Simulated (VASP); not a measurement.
NiO (rock salt, AFM-II order): the lattice constant a from VASP (plane waves, PAW) at several levels of theory. Static lattice. Here a belongs to the hexagonal setting of the rhombohedral magnetic cell: it is the Ni–Ni distance within a ferromagnetic layer. It is neither the longer cubic constant of rock salt nor the edge of the primitive cell listed below.

```csv
level,hexagonal lattice constant a (Å)
PBE,2.968
rev-vdW-DF2,2.944
```

The cell of the PBE run:

```cif
data_Ni2O2
_chemical_formula_sum 'Ni2 O2'
_space_group_name_H-M_alt 'P 1'
_space_group_IT_number 1
_cell_length_a 5.12636
_cell_length_b 5.12636
_cell_length_c 5.12636
_cell_angle_alpha 33.653
_cell_angle_beta 33.653
_cell_angle_gamma 33.653
loop_
_space_group_symop_operation_xyz
  'x, y, z'
loop_
_atom_site_label
_atom_site_type_symbol
_atom_site_fract_x
_atom_site_fract_y
_atom_site_fract_z
_atom_site_occupancy
Ni1 Ni 0.00000 0.00000 0.00000 1
Ni2 Ni 0.50000 0.50000 0.50000 1
O1 O 0.25000 0.25000 0.25000 1
O2 O 0.75000 0.75000 0.75000 1
```
Starting moments (μB, in the order of the record's atoms Ni Ni O O): 1.4 -1.4 0.0 0.0.

Only levels that ran to the end are used. Left out are those held back, those with too coarse a band path, GW runs whose mesh misses a band edge, hybrids' fits of cells that aren't cubic and levels without matching references; a question may draw on a part of the rest.

The compound is NiO in the rock salt, AFM-II order structure.
